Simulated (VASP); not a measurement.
OSZICAR of a VASP run on CdI₂ (1T layered):

**OSZICAR**
```
       N       E                     dE             d eps       ncg     rms          rms(c)
DAV:   1     0.164580053798E+03    0.16458E+03   -0.11068E+04   586   0.125E+03
DAV:   2     0.491093159351E+01   -0.15967E+03   -0.15667E+03   714   0.267E+02
DAV:   3    -0.496867105724E+01   -0.98796E+01   -0.98658E+01   657   0.691E+01
DAV:   4    -0.515024458856E+01   -0.18157E+00   -0.18156E+00   921   0.844E+00
DAV:   5    -0.515108825159E+01   -0.84366E-03   -0.84365E-03   762   0.578E-01    0.573E+00
DAV:   6    -0.480434742143E+01    0.34674E+00   -0.72493E-01   611   0.815E+00    0.493E+00
DAV:   7    -0.477594538462E+01    0.28402E-01   -0.26241E-01   699   0.329E+00    0.209E+00
DAV:   8    -0.477682328777E+01   -0.87790E-03   -0.30887E-02   695   0.203E+00    0.444E-01
DAV:   9    -0.477695006979E+01   -0.12678E-03   -0.35850E-03   770   0.632E-01    0.117E-01
DAV:  10    -0.477694613873E+01    0.39311E-05   -0.62350E-04   672   0.256E-01    0.398E-02
DAV:  11    -0.477696758804E+01   -0.21449E-04   -0.12344E-04   785   0.867E-02    0.177E-02
DAV:  12    -0.477696764726E+01   -0.59219E-07   -0.37926E-06   715   0.184E-02    0.881E-03
DAV:  13    -0.477696808329E+01   -0.43603E-06   -0.37184E-06   744   0.139E-02    0.310E-03
DAV:  14    -0.477696830123E+01   -0.21794E-06   -0.58143E-07   747   0.608E-03    0.967E-04
DAV:  15    -0.477696836304E+01   -0.61808E-07   -0.27977E-07   645   0.350E-03
   1 F= -.47769684E+01 E0= -.47769684E+01  d E =-.477697E+01
       N       E                     dE             d eps       ncg     rms          rms(c)
DAV:   1    -0.477862641968E+01   -0.16581E-02   -0.81840E-02   583   0.127E+00    0.131E-01
DAV:   2    -0.477891886408E+01   -0.29244E-03   -0.33417E-03   741   0.292E-01    0.452E-02
DAV:   3    -0.477891200627E+01    0.68578E-05   -0.36270E-05   727   0.371E-02    0.335E-02
DAV:   4    -0.477890843443E+01    0.35718E-05   -0.87462E-06   720   0.176E-02    0.119E-02
DAV:   5    -0.477890745936E+01    0.97506E-06   -0.17652E-06   751   0.798E-03    0.428E-03
DAV:   6    -0.477890738293E+01    0.76430E-07   -0.17574E-07   628   0.267E-03
   2 F= -.47789074E+01 E0= -.47789074E+01  d E =-.193902E-02
       N       E                     dE             d eps       ncg     rms          rms(c)
DAV:   1    -0.477930931963E+01   -0.40186E-03   -0.73598E-01   578   0.380E+00    0.385E-01
DAV:   2    -0.478197520349E+01   -0.26659E-02   -0.30366E-02   726   0.879E-01    0.138E-01
DAV:   3    -0.478191618940E+01    0.59014E-04   -0.33473E-04   696   0.113E-01    0.102E-01
DAV:   4    -0.478189170035E+01    0.24489E-04   -0.80771E-05   716   0.534E-02    0.374E-02
DAV:   5    -0.478188872101E+01    0.29793E-05   -0.17128E-05   704   0.249E-02    0.126E-02
DAV:   6    -0.478188819249E+01    0.52852E-06   -0.16988E-06   775   0.824E-03    0.771E-03
DAV:   7    -0.478188797197E+01    0.22053E-06   -0.61043E-07   755   0.451E-03    0.842E-04
DAV:   8    -0.478188784172E+01    0.13025E-06   -0.12811E-07   619   0.226E-03    0.143E-03
DAV:   9    -0.478188781245E+01    0.29263E-07   -0.10230E-08   330   0.694E-04
   3 F= -.47818878E+01 E0= -.47818878E+01  d E =-.491945E-02
       N       E                     dE             d eps       ncg     rms          rms(c)
DAV:   1    -0.478186994528E+01    0.17896E-04   -0.33109E-02   579   0.804E-01    0.828E-02
DAV:   2    -0.478198748407E+01   -0.11754E-03   -0.13445E-03   717   0.185E-01    0.283E-02
DAV:   3    -0.478198443232E+01    0.30517E-05   -0.14648E-05   706   0.236E-02    0.212E-02
DAV:   4    -0.478198266275E+01    0.17696E-05   -0.36074E-06   725   0.113E-02    0.760E-03
DAV:   5    -0.478198205123E+01    0.61152E-06   -0.72860E-07   708   0.514E-03    0.268E-03
DAV:   6    -0.478198201763E+01    0.33604E-07   -0.69724E-08   544   0.169E-03
   4 F= -.47819820E+01 E0= -.47819820E+01  d E =-.501365E-02
       N       E                     dE             d eps       ncg     rms          rms(c)
DAV:   1    -0.478507517885E+01   -0.30931E-02   -0.18532E-01   578   0.299E+00    0.310E-01
DAV:   2    -0.478365933605E+01    0.14158E-02   -0.35067E-03   583   0.500E-01    0.152E-01
DAV:   3    -0.478293028036E+01    0.72906E-03   -0.78219E-04   692   0.215E-01    0.768E-02
DAV:   4    -0.478275063248E+01    0.17965E-03   -0.35637E-04   720   0.134E-01    0.220E-02
DAV:   5    -0.478272896160E+01    0.21671E-04   -0.36855E-05   767   0.459E-02    0.119E-02
DAV:   6    -0.478272383522E+01    0.51264E-05   -0.62457E-06   769   0.133E-02    0.422E-03
DAV:   7    -0.478272275323E+01    0.10820E-05   -0.23017E-06   763   0.103E-02    0.144E-03
DAV:   8    -0.478272278015E+01   -0.26917E-07   -0.37830E-07   699   0.397E-03
   5 F= -.47827228E+01 E0= -.47827228E+01  d E =-.740763E-03
       N       E                     dE             d eps       ncg     rms          rms(c)
DAV:   1    -0.479761027062E+01   -0.14888E-01   -0.11179E+00   578   0.733E+00    0.757E-01
DAV:   2    -0.478910678840E+01    0.85035E-02   -0.21338E-02   582   0.114E+00    0.372E-01
DAV:   3    -0.478468657795E+01    0.44202E-02   -0.47611E-03   674   0.523E-01    0.188E-01
DAV:   4    -0.478361289013E+01    0.10737E-02   -0.21453E-03   735   0.334E-01    0.530E-02
DAV:   5    -0.478348936557E+01    0.12352E-03   -0.22023E-04   773   0.112E-01    0.298E-02
DAV:   6    -0.478346132780E+01    0.28038E-04   -0.39700E-05   764   0.346E-02    0.888E-03
DAV:   7    -0.478345689020E+01    0.44376E-05   -0.89615E-06   773   0.220E-02    0.339E-03
DAV:   8    -0.478345676733E+01    0.12287E-06   -0.13234E-06   764   0.766E-03    0.235E-03
DAV:   9    -0.478345697145E+01   -0.20412E-06   -0.82481E-07   720   0.660E-03    0.631E-04
DAV:  10    -0.478345700282E+01   -0.31378E-07   -0.18208E-08   506   0.996E-04
   6 F= -.47834570E+01 E0= -.47834570E+01  d E =-.147499E-02
```

**Question.** Which electronic solver shows in the log?

**Answer.** It is blocked Davidson (ALGO = Normal, or the opening steps of other solvers). The INCAR had ALGO = Normal.

**Question.** Can the final energy be trusted as converged?

**Answer.** Self-consistency was reached. It stopped with EDIFF = 1E-7, NELM = 100, NSW = 30 and EDIFFG = -0.01 after 6 ionic steps (RPBE GGA, plane waves, VASP's PBE PAW potentials (set 64)). Without a dispersion term in the relaxation, distances and binding between the weakly bound layers, chains or molecules are unreliable, and so is what depends on them.

The compound is CdI2 in the 1T layered structure. This cell is one point of a volume scan, at 0.97 of the reference volume. Symmetry was kept, so distortions that lower it aren't found.
